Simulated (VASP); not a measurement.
Level of theory: PBE GGA, VASP's PBE PAW potentials (set 64) (plane waves; VASP).

VASP ran on this input.

**POSCAR**
```
Te
1
    2.0962647772    -3.6308363710    -0.0000000000
    2.0962647772     3.6308363710     0.0000000000
   -0.0000000000     0.0000000000     5.9693460315
Te
3
Direct
  1.0000000000   0.2941262643   0.6666670000
  0.7058737358   0.7058737358   0.0000000000
  0.2941262643   1.0000000000   0.3333330000
```

**INCAR**
```
! general
SYSTEM  = Te
PREC    = Accurate
ENCUT   = 500   ! plane-wave cut-off (eV)
LREAL   = .FALSE.
LASPH   = .TRUE.   ! aspherical one-centre terms

! electronic loop
EDIFF   = 1E-6   ! SCF stop (eV)
NELM    = 100
ALGO    = Normal
LMAXMIX = 4

! smearing
ISMEAR  = 0   ! Gaussian
SIGMA   = 0.05   ! width (eV)

! functional
GGA     = PE   ! PBE

! ions
IBRION  = 2   ! conjugate gradients
NSW     = 40
ISIF    = 3
EDIFFG  = -0.02   ! ionic stop
PSTRESS = 100   ! kbar

! output
LWAVE   = .FALSE.
LCHARG  = .FALSE.
```

**KPOINTS**
```
Automatic mesh
0
Gamma
6 6 4
0 0 0
```

POTCAR, in this order: Te (PBE.64 set). Program: vasp_std.

What VASP printed:

File OSZICAR:
```
...
DAV:   2    -0.897366475829E+01    0.68999E-03   -0.16073E-02   694   0.817E-01    0.213E-01
DAV:   3    -0.897278154361E+01    0.88321E-03   -0.11148E-03   674   0.201E-01    0.998E-02
DAV:   4    -0.897264219879E+01    0.13934E-03   -0.23523E-04   714   0.880E-02    0.112E-01
DAV:   5    -0.897263044629E+01    0.11752E-04   -0.50107E-05   664   0.490E-02    0.680E-02
DAV:   6    -0.897262819136E+01    0.22549E-05   -0.95873E-06   634   0.207E-02    0.827E-03
DAV:   7    -0.897262812001E+01    0.71348E-07   -0.77206E-07   312   0.610E-03
   5 F= -.36692401E+01 E0= -.36688451E+01  d E =-.148252E-01
       N       E                     dE             d eps       ncg     rms          rms(c)
DAV:   1    -0.893375305425E+01    0.38875E-01   -0.16578E+00   629   0.707E+00    0.115E+00
DAV:   2    -0.893050438636E+01    0.32487E-02   -0.56659E-02   679   0.153E+00    0.399E-01
DAV:   3    -0.892703927600E+01    0.34651E-02   -0.43646E-03   679   0.393E-01    0.194E-01
DAV:   4    -0.892654659152E+01    0.49268E-03   -0.82013E-04   699   0.164E-01    0.220E-01
DAV:   5    -0.892650689036E+01    0.39701E-04   -0.17528E-04   654   0.933E-02    0.167E-01
DAV:   6    -0.892649566567E+01    0.11225E-04   -0.42808E-05   634   0.435E-02    0.153E-02
DAV:   7    -0.892649593723E+01   -0.27157E-06   -0.36233E-06   669   0.125E-02
   6 F= -.36841214E+01 E0= -.36836844E+01  d E =-.297066E-01
       N       E                     dE             d eps       ncg     rms          rms(c)
DAV:   1    -0.890125025555E+01    0.25245E-01   -0.37855E-01   629   0.338E+00    0.512E-01
DAV:   2    -0.890012979737E+01    0.11205E-02   -0.12695E-02   674   0.731E-01    0.189E-01
DAV:   3    -0.889919707432E+01    0.93272E-03   -0.11660E-03   689   0.201E-01    0.107E-01
DAV:   4    -0.889907102723E+01    0.12605E-03   -0.21113E-04   689   0.831E-02    0.117E-01
DAV:   5    -0.889905887005E+01    0.12157E-04   -0.47186E-05   659   0.480E-02    0.871E-02
DAV:   6    -0.889905671447E+01    0.21556E-05   -0.10906E-05   634   0.224E-02    0.787E-03
DAV:   7    -0.889905675170E+01   -0.37234E-07   -0.82328E-07   312   0.642E-03
   7 F= -.36870293E+01 E0= -.36861262E+01  d E =-.326144E-01
       N       E                     dE             d eps       ncg     rms          rms(c)
DAV:   1    -0.884409176733E+01    0.54965E-01   -0.15201E+00   639   0.679E+00    0.103E+00
DAV:   2    -0.883960715734E+01    0.44846E-02   -0.50325E-02   654   0.145E+00    0.407E-01
DAV:   3    -0.883574435200E+01    0.38628E-02   -0.49236E-03   704   0.407E-01    0.191E-01
DAV:   4    -0.883530329720E+01    0.44105E-03   -0.68829E-04   664   0.150E-01    0.233E-01
DAV:   5    -0.883525946819E+01    0.43829E-04   -0.14472E-04   659   0.882E-02    0.257E-01
DAV:   6    -0.883523664620E+01    0.22822E-04   -0.77183E-05   634   0.542E-02    0.125E-02
DAV:   7    -0.883523714135E+01   -0.49515E-06   -0.52916E-06   689   0.149E-02
   8 F= -.36858577E+01 E0= -.36854867E+01  d E =-.314428E-01
       N       E                     dE             d eps       ncg     rms          rms(c)
DAV:   1    -0.888301445093E+01   -0.47778E-01   -0.63465E-01   629   0.436E+00    0.683E-01
DAV:   2    -0.888122520609E+01    0.17892E-02   -0.20677E-02   669   0.935E-01    0.284E-01
DAV:   3    -0.887957750348E+01    0.16477E-02   -0.20579E-03   679   0.262E-01    0.118E-01
DAV:   4    -0.887937755384E+01    0.19995E-03   -0.28586E-04   694   0.957E-02    0.156E-01
DAV:   5    -0.887937006688E+01    0.74870E-05   -0.53534E-05   659   0.545E-02    0.194E-01
DAV:   6    -0.887935147325E+01    0.18594E-04   -0.43864E-05   634   0.379E-02    0.626E-03
DAV:   7    -0.887935177488E+01   -0.30164E-06   -0.20599E-06   549   0.961E-03
   9 F= -.36889084E+01 E0= -.36885217E+01  d E =-.344935E-01
       N       E                     dE             d eps       ncg     rms          rms(c)
DAV:   1    -0.886158908083E+01    0.17762E-01   -0.13045E-01   629   0.198E+00    0.310E-01
DAV:   2    -0.886122220753E+01    0.36687E-03   -0.42757E-03   664   0.424E-01    0.125E-01
DAV:   3    -0.886089427342E+01    0.32793E-03   -0.41704E-04   694   0.118E-01    0.537E-02
DAV:   4    -0.886085628662E+01    0.37987E-04   -0.57069E-05   674   0.431E-02    0.683E-02
DAV:   5    -0.886085100102E+01    0.52856E-05   -0.11373E-05   659   0.249E-02    0.804E-02
DAV:   6    -0.886084935017E+01    0.16508E-05   -0.77768E-06   634   0.165E-02    0.328E-03
DAV:   7    -0.886084937200E+01   -0.21827E-07   -0.41229E-07   312   0.441E-03
  10 F= -.36888047E+01 E0= -.36884347E+01  d E =-.343898E-01
       N       E                     dE             d eps       ncg     rms          rms(c)
DAV:   1    -0.887064970471E+01   -0.98004E-02   -0.33038E-02   629   0.997E-01    0.156E-01
DAV:   2    -0.887055809927E+01    0.91605E-04   -0.10801E-03   669   0.213E-01    0.634E-02
DAV:   3    -0.887047339578E+01    0.84703E-04   -0.10592E-04   679   0.595E-02    0.271E-02
DAV:   4    -0.887046318258E+01    0.10213E-04   -0.14627E-05   689   0.217E-02    0.349E-02
DAV:   5    -0.887046363021E+01   -0.44763E-06   -0.25709E-06   440   0.126E-02
  11 F= -.36891123E+01 E0= -.36887422E+01  d E =-.346974E-01
       N       E                     dE             d eps       ncg     rms          rms(c)
DAV:   1    -0.895856048595E+01   -0.88097E-01   -0.26699E-01   639   0.280E+00    0.733E-01
DAV:   2    -0.895372945642E+01    0.48310E-02   -0.10273E-02   694   0.652E-01    0.324E-01
DAV:   3    -0.895174180576E+01    0.19877E-02   -0.15373E-03   649   0.218E-01    0.138E-01
DAV:   4    -0.895092316896E+01    0.81864E-03   -0.13723E-03   634   0.184E-01    0.266E-01
DAV:   5    -0.895090999379E+01    0.13175E-04   -0.65410E-05   805   0.504E-02    0.815E-02
DAV:   6    -0.895091111274E+01   -0.11190E-05   -0.19908E-06   464   0.934E-03    0.151E-02
DAV:   7    -0.895091160267E+01   -0.48992E-06   -0.14889E-07   312   0.284E-03
  12 F= -.36863301E+01 E0= -.36859584E+01  d E =0.278214E-02
       N       E                     dE             d eps       ncg     rms          rms(c)
DAV:   1    -0.890060568452E+01    0.50305E-01   -0.12860E-01   639   0.196E+00    0.497E-01
DAV:   2    -0.889831363389E+01    0.22921E-02   -0.48565E-03   699   0.448E-01    0.215E-01
DAV:   3    -0.889736039941E+01    0.95323E-03   -0.78620E-04   639   0.154E-01    0.955E-02
DAV:   4    -0.889702306446E+01    0.33733E-03   -0.57477E-04   634   0.119E-01    0.179E-01
DAV:   5    -0.889701404279E+01    0.90217E-05   -0.32655E-05   818   0.347E-02    0.437E-02
DAV:   6    -0.889701330659E+01    0.73620E-06   -0.54993E-07   312   0.574E-03
  13 F= -.36898399E+01 E0= -.36894696E+01  d E =-.727660E-03
       N       E                     dE             d eps       ncg     rms          rms(c)
DAV:   1    -0.889628852442E+01    0.72552E-03   -0.30666E-02   644   0.105E+00    0.119E-01
DAV:   2    -0.889638109376E+01   -0.92569E-04   -0.13483E-03   689   0.238E-01    0.385E-02
DAV:   3    -0.889636992200E+01    0.11172E-04   -0.26210E-05   704   0.386E-02    0.179E-02
DAV:   4    -0.889636817377E+01    0.17482E-05   -0.72967E-06   664   0.173E-02    0.282E-03
DAV:   5    -0.889636812484E+01    0.48935E-07   -0.39642E-07   312   0.427E-03
  14 F= -.36905590E+01 E0= -.36901886E+01  d E =-.719119E-03
       N       E                     dE             d eps       ncg     rms          rms(c)
DAV:   1    -0.889476571057E+01    0.16025E-02   -0.51549E-02   644   0.136E+00    0.149E-01
DAV:   2    -0.889492367234E+01   -0.15796E-03   -0.22683E-03   689   0.309E-01    0.482E-02
DAV:   3    -0.889490577452E+01    0.17898E-04   -0.43041E-05   699   0.497E-02    0.228E-02
DAV:   4    -0.889490291150E+01    0.28630E-05   -0.12398E-05   669   0.226E-02    0.366E-03
DAV:   5    -0.889490291278E+01   -0.12749E-08   -0.66669E-07   317   0.555E-03
  15 F= -.36909003E+01 E0= -.36905278E+01  d E =-.106040E-02
```

### OUTCAR
```
------------------------ aborting loop because EDIFF is reached ----------------------------------------
  FORCE on cell =-STRESS in cart. coord.  units (eV):
  Direction    XX          YY          ZZ          XY          YZ          ZX
  --------------------------------------------------------------------------------------
  Total        5.1712373      5.1712308      5.2545806      0.0000000      0.0000000     -0.0000000
  in kB       99.3703837     99.3702585    100.9719068      0.0000000      0.0000000     -0.0000000
  external PRESSURE =      -0.0958170 kB  Pullay stress =     100.0000000 kB
  volume of cell :       83.38
      direct lattice vectors                 reciprocal lattice vectors
     1.988392994 -3.443995521 -0.000000000     0.251459345 -0.145180212  0.000000000
     1.988392994  3.443995521  0.000000000     0.251459345  0.145180212 -0.000000000
     0.000000000  0.000000000  6.087700648     0.000000000 -0.000000000  0.164265633
 POSITION                                       TOTAL-FORCE (eV/Angst)
 -----------------------------------------------------------------------------------
      2.59640     -2.39089      4.05847         0.006251      0.010826      0.000000
      2.76077      0.00000     -0.00000        -0.012501      0.000000      0.000000
      2.59640      2.39089      2.02923         0.006251     -0.010826     -0.000000
 -----------------------------------------------------------------------------------
    total drift:                               -0.000194     -0.000375      0.000018
  FREE ENERGIE OF THE ION-ELECTRON SYSTEM (eV)
  ---------------------------------------------------
  free  energy   TOTEN  =        -8.8949029128 eV

  energy  without entropy=       -8.8941578313  energy(sigma->0) =       -8.89453037
  enthalpy is  TOTEN    =        -3.6909003223 eV   P V=        5.2040025905

 reached required accuracy - stopping structural energy minimisation
```
(Selected blocks of OUTCAR.)

**CONTCAR**
```
Te
   1.00000000000000
     1.9883929938045541   -3.4439955212949362   -0.0000000000000000
     1.9883929938045541    3.4439955212949362    0.0000000000000000
     0.0000000000000000    0.0000000000000000    6.0877006475171065
  Te
     3
Direct
     0.9999999997884421    0.3057794405958896    0.6666669999999968
     0.6942205597156631    0.6942205597156631    0.0000000000000000
     0.3057794405958896    0.9999999997884421    0.3333330000000032
```

Energy and stress use the plane-wave basis of the starting cell.

The crystal is Te in the trigonal chain structure (P3_121). This run relaxes it under an external pressure of 10 GPa, where real tellurium has already transformed to other phases, so the cell is a hypothetical continuation of the low-pressure phase. Symmetry was kept, so distortions that lower it aren't found. The k-mesh is coarse (spacing up to 0.30 per Å, 2π included), so the numbers may not be converged in it.
